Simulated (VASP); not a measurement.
Input of a VASP 6.6.1 run:

INCAR

```
SYSTEM = LiIrClF5
  ALGO = Fast
  EDIFF = 1E-6
  ENCUT = 520
  GGA = CA
  ISIF = 2
  ISMEAR = -1
  LASPH = .True.
  LCHARG = .False.
  LREAL = .False.
  LWAVE = .False.
  NBANDS = 37
  NELM = 100
  PREC = Accurate
  SIGMA = 0.0399
```

File KPOINTS:

```
Automatic mesh
0
Gamma
  4 5 4
  0.5 0.5 0
```

Contents of POSCAR:

```
LiIrClF5
1.0
    2.6452650000      4.6999110000      0.0230110000
   -2.7200820000      4.7431060000      0.0217680000
   -2.6940280000      1.6186300000      4.8296860000
Li Ir F Cl
1 1 5 1
Direct
    0.5178680000      0.0027600000      0.5107050000
    0.0144320000      0.9699070000      0.0242080000
    0.2255250000      0.1604990000      0.7277880000
    0.6552630000      0.4319760000      0.8009360000
    0.7975200000      0.8261140000      0.2395800000
    0.3635410000      0.5068250000      0.2590750000
    0.0974140000      0.1882140000      0.2236300000
    0.8871030000      0.8399140000      0.7386530000
```

Potentials or basis: VASP PAW LDA potentials, release 64 (Li_sv, Ir, F, Cl).

The run is started by

```sh
$ cat potpaw_LDA.64/Li_sv/POTCAR potpaw_LDA.64/Ir/POTCAR potpaw_LDA.64/F/POTCAR potpaw_LDA.64/Cl/POTCAR > POTCAR
$ mpirun -np 1 vasp_std > vasp.out
```

(1) Estimate the band gap on the k mesh.

(2) What does it give for the largest force?

## Answers

(1) none (metal or under the smearing width).

(2) 4.183 eV/Å.

Timing: the LDA single point behind this (8 atoms in its input) took 3.7 min on one MPI rank of Intel Xeon Platinum 8488C (Sapphire Rapids). The host was shared with other jobs, which can slow a run.
